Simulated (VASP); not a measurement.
Input for VASP

### KPOINTS
```
K-points
0
G
  16 16 16
```

### POSCAR
```
Ni
1
   -0.0175633648     1.7563364750     1.7563364750
    1.7387731103     0.0000000000     1.7387731103
    1.7563364750     1.7563364750    -0.0175633648
Ni
1
Direct
  0.0000000000   0.0000000000   0.0000000000
```

INCAR:
```
# general
SYSTEM =Ni
PREC   =Accurate
ENCUT  =480
LREAL  =.FALSE.   # projection in real space or not
LASPH  =.TRUE.

# electronic loop
EDIFF  =1E-7
NELM   =100   # most electronic steps
ALGO   =Normal   # blocked Davidson
LMAXMIX=4

# smearing
ISMEAR =1   # Methfessel-Paxton
SIGMA  =0.1   # width (eV)

# functional
GGA    =PE   # PBE

# spin
ISPIN  =2   # spin-polarised
MAGMOM =0.6

# ions
ISIF   =2

# output
LWAVE  =.FALSE.
LCHARG =.FALSE.
LORBIT =10
```

POTCAR, in this order: Ni (PBE.64 set). Program: vasp_std.

Task: Write an equivalent input for Quantum ESPRESSO's pw.x.

Result: One equivalent input (not run):
```
&CONTROL
  calculation = 'scf'
  pseudo_dir = './pseudo'
  outdir = './out'
  tprnfor = .true.
  tstress = .true.
/
&SYSTEM
  ibrav = 0
  nat = 1
  ntyp = 1
  ecutwfc = 98
  occupations = 'smearing'
  smearing = 'methfessel-paxton'
  degauss = 0.00735
  input_dft = 'pbe'
  nspin = 2
  starting_magnetization(1) = 0.06
/
&ELECTRONS
  conv_thr = 7.3e-09
  electron_maxstep = 100
/
ATOMIC_SPECIES
  Ni 58.693 Ni.upf
CELL_PARAMETERS angstrom
    -0.0175634    1.7563365    1.7563365
     1.7387731    0.0000000    1.7387731
     1.7563365    1.7563365   -0.0175634
ATOMIC_POSITIONS crystal
  Ni   0.0000000  0.0000000  0.0000000
K_POINTS automatic
  16 16 16 0 0 0
```
What does not carry over: the potentials are each code's own (VASP's PAW set, PseudoDojo norm-conserving files in pw.x), so ENCUT and ecutwfc are chosen apart and not converted; conv_thr bounds pw.x's estimated SCF error, while EDIFF bounds the energy change between steps; starting_magnetization is a fraction of the valence charge and MAGMOM a moment in μB, so they match only roughly.

The compound is Ni in the fcc structure. This cell was strained or had an atom moved on purpose.
